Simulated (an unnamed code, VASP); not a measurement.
# Cross-check of PbO between VASP and the unnamed code, part 2 of 2

One calculation is typed for both programs; each brings its own data sets. How far apart do they land? The cell is generated by rule, not measured, and may not be a known phase. The cell is taken from a series of runs on this material, whose earlier steps may have relaxed, scaled, displaced or heated it; both programs get it as it stands.

VASP 6.6.1 and the unnamed code.

So far: Set-up; the unnamed code: relaxation of cell and atoms, PBEsol, pair 1; VASP: relaxation of cell and atoms, PBEsol, pair 1; Comparison.

## 5. The unnamed code: relaxation of cell and atoms, PBEsol, pair 2

Level of this step: the unnamed code beside VASP: Kohn-Sham DFT, plane waves, PBEsol (unnamed code).

The relaxed volume is the usual yardstick between codes: in a stiff, nearly cubic crystal its relative difference is about their pressure difference at one cell divided by the bulk modulus.

The cell is taken from a series of runs on this material, whose earlier steps may have relaxed, scaled, displaced or heated it; both programs get it as it stands.

File input.yaml:

```yaml
crystal:
  lattice:
    - [2.3830290854, -2.966013514, 0.0]
    - [2.3830290854, 2.966013514, 0.0]
    - [0.0, 0.0, 5.6941131246]
  atoms:
    - { symbol: Pb, position: [0.3019149559, 0.3019149559, 0.5] }
    - { symbol: Pb, position: [0.6980850441, 0.6980850441, 0.0] }
    - { symbol: O, position: [0.1642289177, 0.8357710823, 0.25] }
    - { symbol: O, position: [0.8357710823, 0.1642289177, 0.75] }
kpoints:
  mp_grid: { grid: [8, 8, 6] }
hamiltonian:
  xc: pbesol
scf:
  occupations: { method: fixed }
output:
  forces: true
  stress: true
  eigenvalues: true
relax:
  adjacent_minimum: "off"
  f_tol: 0.001
  max_steps: 60
  cell: { stress_tol: 0.01 }
```

The run is started by

```bash
$ dft run input.yaml --threads 4 --pin off --max-ram 7168MiB --backend cpu --events-out ev --progress --plain --runs-dir out
```

Numbers of over 12 decimals in the logs are rounded to 6 here.

The program printed:

```text
[...]
Crystal: 4 atoms, lattice volume = 80.493 Å³
Basis set: ecut = 420 eV, 1573 PW (Γ), exchange–correlation on 54×54×80 points (8 copies of the dense FFT grid, shifted against one another)
Bands: 24, of which v1, the nominal top of the filled ones, is band 20 counted from 1 (19 counted from 0)
Symmetry: 4 space group operations
[...]
k-points: 84 of 384 (time reversal used)
[...]
--- Relaxed structure (6 steps of the walk, 5 accepted, 2 SCFs on fresh bases) ---
[...]
cell:  # Å, volume = 80.4551 Å³
    - [2.378759, -2.967941, 0.0]
    - [2.378759, 2.967941, 0.0]
    - [0.0, 0.0, 5.697941]
  atoms:
    - { symbol: Pb, position: [0.302199, 0.302199, 0.5] }
    - { symbol: Pb, position: [0.697801, 0.697801, 0] }
    - { symbol: O, position: [0.164317, 0.835683, 0.25] }
    - { symbol: O, position: [0.835683, 0.164317, 0.750000] }
[key lines of the parts left out:]
SCF converged after 6 iterations
Free energy (F): -24630.185390 eV
Fermi energy:    8.535338 eV
P = ⅓ Tr σ = -0.0029 GPa (-0.029 kbar)
```

The job ended after 15 s (4 threads of Intel Xeon 6975P-C (Granite Rapids), shared host; peak memory 0.5 GiB).

## 6. VASP: relaxation of cell and atoms, PBEsol, pair 2

The same cell, functional and mesh now go to VASP, with its own data sets.

File INCAR:

```
SYSTEM = PbO
PREC = Accurate
ENCUT = 600
EDIFF = 1E-07
NELM = 120
ISMEAR = 0
SIGMA = 0.01
LREAL = .FALSE.
ALGO = Normal
GGA = PS
NBANDS = 26
LORBIT = 11
LWAVE = .FALSE.
LCHARG = .FALSE.
ISIF = 3
IBRION = 2
NSW = 80
EDIFFG = -0.005
LASPH = .TRUE.
GGA_COMPAT = .FALSE.
NELMIN = 4
EFERMI = MIDGAP
KPAR = 2
```

File POSCAR:

```
PbO
1.0
    2.3830290000     -2.9660140000      0.0000000000
    2.3830290000      2.9660140000      0.0000000000
    0.0000000000      0.0000000000      5.6941130000
Pb O
2 2
Direct
    0.3019149158      0.3019149158      0.5000000878
    0.6980850842      0.6980850842      0.0000000000
    0.1642289955      0.8357710045      0.2499999561
    0.8357710045      0.1642289955      0.7500000439
```

File KPOINTS:

```
Automatic mesh
0
Gamma
8 8 6
0 0 0
```

Potentials, in the order of the species: Pb_d and O (PBE family, release 64).

The run is started by

```bash
$ mpirun -np 2 vasp_std
```

The program printed:

```text
[banner, memory and clock lines left out]
running    2 mpi-ranks, on    1 nodes
[...]
[... a notice as in an earlier step ...]

 LDA part: xc-table for (Slater+PW92), standard interpolation
 POSCAR, INCAR and KPOINTS ok, starting setup
[...]
entering main loop
       N       E                     dE             d eps       ncg     rms          rms(c)
DAV:   1     0.495914891400E+03    0.49591E+03   -0.22017E+04  4368   0.203E+03
DAV:   2     0.436287295138E+02   -0.45229E+03   -0.43966E+03  4450   0.498E+02
DAV:   3    -0.230470973435E+02   -0.66676E+02   -0.64980E+02  5794   0.203E+02
DAV:   4    -0.261817295802E+02   -0.31346E+01   -0.31201E+01  5104   0.450E+01
[...]
DAV:  15    -0.221614434528E+02    0.14360E-06   -0.14965E-07  2362   0.636E-03    0.118E-03
DAV:  16    -0.221614436151E+02   -0.16230E-06   -0.36863E-08  2242   0.255E-03    0.471E-04
DAV:  17    -0.221614436516E+02   -0.36455E-07   -0.15822E-08  2222   0.104E-03
   1 F= -.22161444E+02 E0= -.22161444E+02  d E =-.221614E+02
[... from here on, the cycles between the ionic steps are left out ...]
   2 F= -.22161533E+02 E0= -.22161533E+02  d E =-.893254E-04
   3 F= -.22161544E+02 E0= -.22161544E+02  d E =-.100140E-03
   4 F= -.22161603E+02 E0= -.22161603E+02  d E =-.591038E-04
   5 F= -.22161613E+02 E0= -.22161613E+02  d E =-.695293E-04
   6 F= -.22161613E+02 E0= -.22161613E+02  d E =-.696703E-04
   7 F= -.22161636E+02 E0= -.22161636E+02  d E =-.228777E-04
   8 F= -.22161691E+02 E0= -.22161691E+02  d E =-.771045E-04
   9 F= -.22161734E+02 E0= -.22161734E+02  d E =-.120792E-03
  10 F= -.22161751E+02 E0= -.22161751E+02  d E =-.170131E-04
  11 F= -.22161752E+02 E0= -.22161752E+02  d E =-.179267E-04
[...]
reached required accuracy - stopping structural energy minimisation
```

From OUTCAR (step 6):

```text
  Total       -0.0075157     -0.0153702     -0.0135042      0.0000000      0.0000000      0.0000000
  in kB       -0.1499677     -0.3066972     -0.2694626      0.0000000      0.0000000      0.0000000
  external PRESSURE =      -0.2420425 kB  Pullay stress =       0.0000000 kB

 POSITION                                       TOTAL-FORCE (eV/Angst)
 -----------------------------------------------------------------------------------
      1.43771      0.00000      2.85604         0.003014     -0.000000      0.000000
      3.29750      0.00000      0.00000        -0.003014     -0.000000      0.000000
      2.36761      1.99027      1.42802         0.000000     -0.000987      0.000000
      2.36761     -1.99027      4.28407         0.000000      0.000987      0.000000
 -----------------------------------------------------------------------------------
    total drift:                                0.000615      0.000295     -0.000353

  FREE ENERGIE OF THE ION-ELECTRON SYSTEM (eV)
  ---------------------------------------------------
  free  energy   TOTEN  =       -22.1617521807 eV

  energy  without entropy=      -22.1617521807  energy(sigma->0) =      -22.16175218

[... 1 part as in an earlier step ...]

[... 3 further parts left out ...]
[key lines of the parts left out:]
E-fermi :   5.2883
```

The run keeps the 4 symmetry operations of its start, so it cannot find a distortion of lower symmetry.

## 7. Side by side

Compared:

```
                                         quantity  unnamed  VASP  difference
                                      volume (Å³)   80.46  80.29     +0.20 %
edge a after relaxation, in the typed setting (Å)   3.804  3.797     +0.17 %
edge c after relaxation, in the typed setting (Å)   5.698  5.712     -0.25 %
```

## 8. The unnamed code: relaxation of cell and atoms, PBEsol, pair 3

The relaxed volume is the usual yardstick between codes: in a stiff, nearly cubic crystal its relative difference is about their pressure difference at one cell divided by the bulk modulus.

The cell is taken from a series of runs on this material, whose earlier steps may have relaxed, scaled, displaced or heated it; both programs get it as it stands.

input.yaml, the sections that differ from step 5:

```yaml
crystal:
  lattice:
    - [3.9624906627, 0.0, 0.0]
    - [0.0, 4.0125519971, 0.0]
    - [0.0, 0.0, 5.0837505618]
  atoms:
    - { symbol: Pb, position: [0.5, 0.0, 0.2330014468] }
    - { symbol: Pb, position: [0.0, 0.5, 0.7669985532] }
    - { symbol: O, position: [0.5, 0.5, 0.002701297] }
    - { symbol: O, position: [0.0, 0.0, 0.997298703] }
kpoints:
  mp_grid: { grid: [6, 6, 6] }
# hamiltonian, scf, output, relax: as in step 5
```

The run is started by

```bash
$ dft run input.yaml --threads 4 --pin off --max-ram 7168MiB --backend cpu --events-out ev --progress --plain --runs-dir out
```

The program printed:

```text
[...]
Crystal: 4 atoms, lattice volume = 80.830 Å³
Basis set: ecut = 420 eV, 1593 PW (Γ), exchange–correlation on 54×54×72 points (8 copies of the dense FFT grid, shifted against one another)
Bands: 24, of which v1, the nominal top of the filled ones, is band 20 counted from 1 (19 counted from 0)
Symmetry: 8 space group operations
[...]
k-points: 64 of 216
[...]
--- Relaxed structure (11 steps of the walk, 9 accepted, 3 SCFs on fresh bases) ---
[...]
cell:  # Å, volume = 80.8981 Å³
    - [3.982115, 0.0, 0.0]
    - [0.0, 3.992139, 0.0]
    - [0.0, 0.0, 5.088838]
  atoms:
    - { symbol: Pb, position: [0.5, 0.0, 0.232828] }
    - { symbol: Pb, position: [0.0, 0.5, 0.767172] }
    - { symbol: O, position: [0.5, 0.5, 0.000531904] }
    - { symbol: O, position: [0.0, 0.0, 0.999468] }
[key lines of the parts left out:]
SCF converged after 7 iterations
Free energy (F): -24630.909508 eV
Fermi energy:    8.131246 eV
P = ⅓ Tr σ = -0.0001 GPa (-0.001 kbar)
```

Elapsed: 14 s, on 4 threads of Intel Xeon 6975P-C (Granite Rapids), shared host; peak memory 0.5 GiB.

## 9. VASP: relaxation of cell and atoms, PBEsol, pair 3

The same cell, functional and mesh now go to VASP, with its own data sets.

INCAR is that of step 6.

File POSCAR:

```
PbO
1.0
    3.9624910000      0.0000000000      0.0000000000
    0.0000000000      4.0125520000      0.0000000000
    0.0000000000      0.0000000000      5.0837510000
Pb O
2 2
Direct
    0.4999998738      0.0000000000      0.2330013803
    0.0000000000      0.5000000000      0.7669984230
    0.4999998738      0.5000000000      0.0027013518
    0.0000000000      0.0000000000      0.9972986482
```

File KPOINTS:

```
Automatic mesh
0
Gamma
6 6 6
0 0 0
```

The run is started by

```bash
$ mpirun -np 2 vasp_std
```

The program printed:

```text
[... set-up lines as in an earlier step ...]
 entering main loop
       N       E                     dE             d eps       ncg     rms          rms(c)
DAV:   1     0.479273922376E+03    0.47927E+03   -0.21598E+04  3328   0.202E+03
DAV:   2     0.395870434654E+02   -0.43969E+03   -0.42737E+03  3458   0.494E+02
DAV:   3    -0.239377919900E+02   -0.63525E+02   -0.61442E+02  4372   0.195E+02
DAV:   4    -0.269180957935E+02   -0.29803E+01   -0.29672E+01  3872   0.430E+01
[...]
DAV:  14    -0.228790831030E+02    0.13126E-05   -0.76296E-06  5102   0.312E-02    0.171E-03
DAV:  15    -0.228790827958E+02    0.30726E-06   -0.71703E-07  4088   0.685E-03    0.399E-04
DAV:  16    -0.228790828028E+02   -0.70440E-08   -0.24622E-08  1904   0.211E-03
   1 F= -.22879083E+02 E0= -.22879083E+02  d E =-.228791E+02
[... from here on, the cycles between the ionic steps are left out ...]
   2 F= -.22879127E+02 E0= -.22879127E+02  d E =-.443286E-04
   3 F= -.22879146E+02 E0= -.22879146E+02  d E =-.628434E-04
   4 F= -.22879187E+02 E0= -.22879187E+02  d E =-.408721E-04
   5 F= -.22879236E+02 E0= -.22879236E+02  d E =-.904755E-04
   6 F= -.22879282E+02 E0= -.22879282E+02  d E =-.461761E-04
   7 F= -.22879355E+02 E0= -.22879355E+02  d E =-.118513E-03
   8 F= -.22879357E+02 E0= -.22879357E+02  d E =-.120919E-03
   9 F= -.22879369E+02 E0= -.22879369E+02  d E =-.116474E-04
  10 F= -.22879372E+02 E0= -.22879372E+02  d E =-.148366E-04
[...]
reached required accuracy - stopping structural energy minimisation
```

Parts of OUTCAR (step 9):

```text
  Total        0.0070413      0.0005496      0.0082474      0.0000000      0.0000000      0.0000000
  in kB        0.1404113      0.0109598      0.1644634      0.0000000      0.0000000      0.0000000
  external PRESSURE =       0.1052782 kB  Pullay stress =       0.0000000 kB

 POSITION                                       TOTAL-FORCE (eV/Angst)
 -----------------------------------------------------------------------------------
      1.98392      0.00000      1.18555         0.000000      0.000000      0.003422
      0.00000      2.00490      3.86433         0.000000      0.000000     -0.003422
      1.98392      2.00490      0.01181         0.000000      0.000000     -0.001788
      0.00000      0.00000      5.03807         0.000000      0.000000      0.001788
 -----------------------------------------------------------------------------------
    total drift:                                0.000703      0.000000      0.000748

  FREE ENERGIE OF THE ION-ELECTRON SYSTEM (eV)
  ---------------------------------------------------
  free  energy   TOTEN  =       -22.8793718775 eV

  energy  without entropy=      -22.8793718775  energy(sigma->0) =      -22.87937188

[... 2 parts as in an earlier step ...]

[... 2 further parts left out ...]
[key lines of the parts left out:]
E-fermi :   5.4495
```

## 10. Side by side

Both answers:

```
                                         quantity  unnamed  VASP  difference
                                      volume (Å³)   80.90  80.35     +0.69 %
edge a after relaxation, in the typed setting (Å)   3.982  3.968     +0.36 %
edge b after relaxation, in the typed setting (Å)   3.992  4.010     -0.44 %
edge c after relaxation, in the typed setting (Å)   5.089  5.050     +0.77 %
```

## 11. What came out

```json
{
  "difference in edge c after relaxation, in the typed setting (relaxation of cell and atoms, PBEsol, pair 1)": "0.75 %",
  "difference in edge c after relaxation, in the typed setting (relaxation of cell and atoms, PBEsol, pair 2)": "-0.25 %",
  "difference in edge c after relaxation, in the typed setting (relaxation of cell and atoms, PBEsol, pair 3)": "0.77 %"
}
```

**Reading.** The difference in edge c after relaxation, in the typed setting is 0.77 % (relaxation of cell and atoms, PBEsol, pair 3), within the 1.2 % picked in this series as the mark of a large difference, as far as the stopping tolerances let one tell. 2 further pairs of this series are not shown here. How closely two codes agree says nothing of how well the functional describes the real material.

[Lines on the potential files, build, host, timing and source positions are cut from VASP's logs without a mark.]

[Logs are printed without paths, hosts, clocks, repeated set-up lines and the standing remarks that a program may print on its own settings, such as how far it seeks lower states.]

[Hosts, paths, dates, database ids (printed as entryN), source tags and the programs' standing remarks are cut or masked in the printed files.]

[VASP runs that did not converge can be left out without a line of their own.]
